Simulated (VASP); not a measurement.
Method: LDA (Ceperley-Alder, Perdew-Zunger), VASP's LDA PAW potentials (set 64) (plane waves; VASP).

A VASP calculation is set up with these files.

INCAR:
```
SYSTEM = ZrN
PREC = Accurate
ENCUT = 620
EDIFF = 1E-6
NELM = 100
ALGO = Normal
LREAL = .FALSE.
LASPH = .TRUE.
ISMEAR = 1
SIGMA = 0.1
LMAXMIX = 4
LWAVE = .FALSE.
LCHARG = .FALSE.
IBRION = 2
ISIF = 3
NSW = 40
EDIFFG = -0.02
PSTRESS = 100
```

KPOINTS:
```
Automatic mesh
0
Gamma
14 14 14
0 0 0
```

POSCAR:
```
ZrN
1.0
  0.0000000000   2.2396945503   2.2396945503
  2.2396945503   0.0000000000   2.2396945503
  2.2396945503   2.2396945503   0.0000000000
Zr N
1 1
Cart
  0.0000000000   0.0000000000   0.0000000000
  2.2396945503   2.2396945503   2.2396945503
```

POTCAR, in this order: Zr_sv N (LDA.64 set). Program: vasp_std.

The resulting files:

File OSZICAR:
```
       N       E                     dE             d eps       ncg     rms          rms(c)
DAV:   1     0.144045332202E+03    0.14405E+03   -0.10773E+04  2512   0.164E+03
DAV:   2    -0.182915858568E+02   -0.16234E+03   -0.15409E+03  2900   0.395E+02
DAV:   3    -0.255317939840E+02   -0.72402E+01   -0.71244E+01  3460   0.792E+01
DAV:   4    -0.258191798386E+02   -0.28739E+00   -0.28717E+00  3352   0.143E+01
DAV:   5    -0.258245028907E+02   -0.53231E-02   -0.53226E-02  3424   0.180E+00    0.260E+01
DAV:   6    -0.225222677728E+02    0.33022E+01   -0.17222E+01  2876   0.343E+01    0.114E+01
DAV:   7    -0.224204801789E+02    0.10179E+00   -0.98803E-01  3240   0.846E+00    0.767E+00
DAV:   8    -0.223950570757E+02    0.25423E-01   -0.15515E-01  2864   0.374E+00    0.963E-01
DAV:   9    -0.223921029534E+02    0.29541E-02   -0.31864E-02  3240   0.126E+00    0.390E-01
DAV:  10    -0.223919555171E+02    0.14744E-03   -0.31853E-03  2880   0.670E-01    0.229E-01
DAV:  11    -0.223919279143E+02    0.27603E-04   -0.24911E-04  2828   0.204E-01    0.531E-02
DAV:  12    -0.223919234702E+02    0.44441E-05   -0.92211E-06  3288   0.357E-02    0.455E-03
DAV:  13    -0.223919234147E+02    0.55477E-07   -0.48226E-07  1716   0.894E-03
   1 F= -.20989479E+02 E0= -.20989146E+02  d E =-.209895E+02
```

**OUTCAR**
```
------------------------ aborting loop because EDIFF is reached ----------------------------------------
  FORCE on cell =-STRESS in cart. coord.  units (eV):
  Direction    XX          YY          ZZ          XY          YZ          ZX
  --------------------------------------------------------------------------------------
  Total        1.3931248      1.3931248      1.3931248      0.0000000      0.0000000      0.0000000
  in kB       99.3354434     99.3354434     99.3354434      0.0000000      0.0000000      0.0000000
  external PRESSURE =      -0.6645566 kB  Pullay stress =     100.0000000 kB
  volume of cell :       22.47
      direct lattice vectors                 reciprocal lattice vectors
     0.000000000  2.239694550  2.239694550    -0.223244728  0.223244728  0.223244728
     2.239694550  0.000000000  2.239694550     0.223244728 -0.223244728  0.223244728
     2.239694550  2.239694550  0.000000000     0.223244728  0.223244728 -0.223244728
  FREE ENERGIE OF THE ION-ELECTRON SYSTEM (eV)
  ---------------------------------------------------
  free  energy   TOTEN  =       -22.3919234147 eV

  energy  without entropy=      -22.3909270983  energy(sigma->0) =      -22.39159131
  enthalpy is  TOTEN    =       -20.9894785612 eV   P V=        1.4024448534

 reached required accuracy - stopping structural energy minimisation
```
(Selected blocks of OUTCAR.)

The compound is ZrN in the rock salt structure. It was relaxed first under an external pressure of 10 GPa. The electron count is odd and the run is not spin-polarised, which forces a metal.
